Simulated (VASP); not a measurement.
Computed with PBE GGA, VASP's PBE PAW potentials (set 64) (plane waves; VASP).

Input for VASP

**POSCAR**
```
Yb
2.79480
  0.0000000000   1.0000000000   1.0000000000
  1.0000000000   0.0000000000   1.0000000000
  1.0000000000   1.0000000000   0.0000000000
Yb
1
Cart
  0.0000000000   0.0000000000   0.0000000000
```

File KPOINTS:
```
Automatic mesh
0
Gamma
9 9 9
0 0 0
```

**INCAR**
```
# general
SYSTEM  = Yb
PREC    = Accurate
ENCUT   = 400
LREAL   = .FALSE.   # projection in real space or not
LASPH   = .TRUE.

# electronic loop
EDIFF   = 1E-6   # SCF stop (eV)
NELM    = 100   # most electronic steps
ALGO    = Normal   # blocked Davidson
LMAXMIX = 6

# smearing
ISMEAR  = 1   # Methfessel-Paxton
SIGMA   = 0.1   # width (eV)

# functional
GGA     = PE   # PBE

# ions
ISIF    = 2   # forces and stress, cell fixed

# output
LWAVE   = .FALSE.
LCHARG  = .FALSE.
```

POTCAR, in this order: Yb_2 (PBE.64 set). Program: vasp_std.

Output of the run:

### OSZICAR
```
       N       E                     dE             d eps       ncg     rms          rms(c)
DAV:   1     0.175950223706E+01    0.17595E+01   -0.38593E+03   608   0.697E+02
DAV:   2    -0.141446602875E+01   -0.31740E+01   -0.30974E+01   712   0.410E+01
DAV:   3    -0.143580211383E+01   -0.21336E-01   -0.21337E-01   856   0.386E+00
DAV:   4    -0.143589412633E+01   -0.92013E-04   -0.92014E-04   760   0.178E-01
DAV:   5    -0.143589414533E+01   -0.19005E-07   -0.18872E-07   744   0.343E-03    0.696E+00
DAV:   6    -0.144418277049E+01   -0.82886E-02   -0.12840E-03   672   0.329E-01    0.418E+00
DAV:   7    -0.144905582815E+01   -0.48731E-02   -0.28096E-03   664   0.514E-01    0.548E-02
DAV:   8    -0.144908409566E+01   -0.28268E-04   -0.71054E-05   664   0.808E-02    0.123E-02
DAV:   9    -0.144908818281E+01   -0.40872E-05   -0.65028E-06   768   0.257E-02    0.369E-03
DAV:  10    -0.144908701175E+01    0.11711E-05   -0.29228E-06   640   0.134E-02    0.330E-03
DAV:  11    -0.144908706653E+01   -0.54772E-07   -0.80874E-08   296   0.256E-03
   1 F= -.14490871E+01 E0= -.14494314E+01  d E =0.103290E-02
```

OUTCAR:
```
------------------------ aborting loop because EDIFF is reached ----------------------------------------
  FORCE on cell =-STRESS in cart. coord.  units (eV):
  Direction    XX          YY          ZZ          XY          YZ          ZX
  --------------------------------------------------------------------------------------
  Total       -0.3261403     -0.3261403     -0.3261403      0.0000000     -0.0000000      0.0000000
  in kB      -11.9683105    -11.9683105    -11.9683105      0.0000000     -0.0000000      0.0000000
  external PRESSURE =     -11.9683105 kB  Pullay stress =       0.0000000 kB
  volume of cell :       43.66
      direct lattice vectors                 reciprocal lattice vectors
     0.000000000  2.794800000  2.794800000    -0.178903678  0.178903678  0.178903678
     2.794800000  0.000000000  2.794800000     0.178903678 -0.178903678  0.178903678
     2.794800000  2.794800000  0.000000000     0.178903678  0.178903678 -0.178903678
 POSITION                                       TOTAL-FORCE (eV/Angst)
 -----------------------------------------------------------------------------------
      0.00000      0.00000      0.00000         0.000000      0.000000      0.000000
 -----------------------------------------------------------------------------------
    total drift:                               -0.000000     -0.000000     -0.000000
  FREE ENERGIE OF THE ION-ELECTRON SYSTEM (eV)
  ---------------------------------------------------
  free  energy   TOTEN  =        -1.4490870665 eV

  energy  without entropy=       -1.4501199706  energy(sigma->0) =       -1.44943137
```
(Selected blocks of OUTCAR.)

File OUTCAR:
```
 val. band max:        1.0731082861   @ k =  -0.3333   0.4444   0.2222

 cond. band min:       1.1904451048   @ k =  -0.4444   0.2222   0.0000


 Fermi energy:         1.1288733399

 k-point     1 :       0.0000    0.0000    0.0000
  band No.  band energies     occupation
      1     -22.1329      2.00000
      2     -22.1329      2.00000
      3     -22.1329      2.00000
      4      -3.5439      2.00000
      5       4.1085      0.00000
      6       4.1085      0.00000
      7       4.1085      0.00000
      8       5.9361      0.00000

 k-point     2 :       0.1111    0.0000    0.0000
  band No.  band energies     occupation
      1     -22.1556      2.00000
      2     -22.1360      2.00000
      3     -22.1360      2.00000
      4      -3.3054      2.00000
      5       3.7342      0.00000
      6       4.2147      0.00000
      7       4.2147      0.00000
      8       5.7878      0.00000

 k-point     3 :       0.2222    0.0000    0.0000
  band No.  band energies     occupation
      1     -22.2125      2.00000
      2     -22.1439      2.00000
      3     -22.1439      2.00000
      4      -2.6270      2.00000
      5       2.9529     -0.00000
      6       4.3128      0.00000
      7       4.3128      0.00000
      8       5.7605      0.00000

 k-point     4 :       0.3333    0.0000    0.0000
  band No.  band energies     occupation
      1     -22.2761      2.00000
      2     -22.1529      2.00000
      3     -22.1529      2.00000
      4      -1.6332      2.00000
      5       2.1171     -0.00000
      6       4.1197      0.00000
      7       4.1197      0.00000
      8       6.3551      0.00000

 k-point     5 :       0.4444    0.0000    0.0000
  band No.  band energies     occupation
      1     -22.3170      2.00000
      2     -22.1588      2.00000
      3     -22.1588      2.00000
      4      -0.6382      2.00000
      5       1.3579     -0.00561
      6       3.9299      0.00000
      7       3.9299      0.00000
...
```

The 4f electrons are frozen in the core of the lanthanide potential, so the 4f levels are missing from the bands. In divalent Yb this shell is full and carries no moment. Fcc Yb is a metal: the band edges above are only the highest and lowest levels on the 9 9 9 mesh, and the space between them is no real band gap.

The crystal is elemental Yb in the fcc structure. The cell was not relaxed at this level.
